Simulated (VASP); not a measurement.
Band gaps of Mg2Ge (antifluorite) from VASP (PAW), without and with spin-orbit coupling. Semilocal levels are at their own relaxed cell, hybrids and mBJ at PBE's; 0.00 means no gap at that level.

The cell of the PBE run:

```cif
data_GeMg2
_chemical_formula_sum 'Mg2 Ge1'
_space_group_name_H-M_alt 'P 1'
_space_group_IT_number 1
_cell_length_a 4.53043
_cell_length_b 4.53043
_cell_length_c 4.53043
_cell_angle_alpha 60.000
_cell_angle_beta 60.000
_cell_angle_gamma 60.000
loop_
_space_group_symop_operation_xyz
  'x, y, z'
loop_
_atom_site_label
_atom_site_type_symbol
_atom_site_fract_x
_atom_site_fract_y
_atom_site_fract_z
_atom_site_occupancy
Mg1 Mg 0.25000 0.25000 0.25000 1
Mg2 Mg 0.75000 0.75000 0.75000 1
Ge1 Ge 0.00000 0.00000 0.00000 1
```

```tsv
level	gap without SOC (eV)	gap with SOC (eV)	shift (eV)
PBE	0.15	[?]	[?]
PBEsol	0.07	[?]	[?]
```

Task: Complete the blanks.

Result: 
- PBE, gap with SOC (eV): 0.09
- PBE, shift (eV): -0.07 (from the unrounded gaps)
- PBEsol, gap with SOC (eV): 0.00
- PBEsol, shift (eV): -0.07

Only levels that ran to the end are used. Left out are those held back, those with too coarse a band path, GW runs whose mesh misses a band edge, hybrids' fits of cells that aren't cubic and levels without matching references; a question may draw on a part of the rest.

The compound is Mg2Ge in the antifluorite structure.
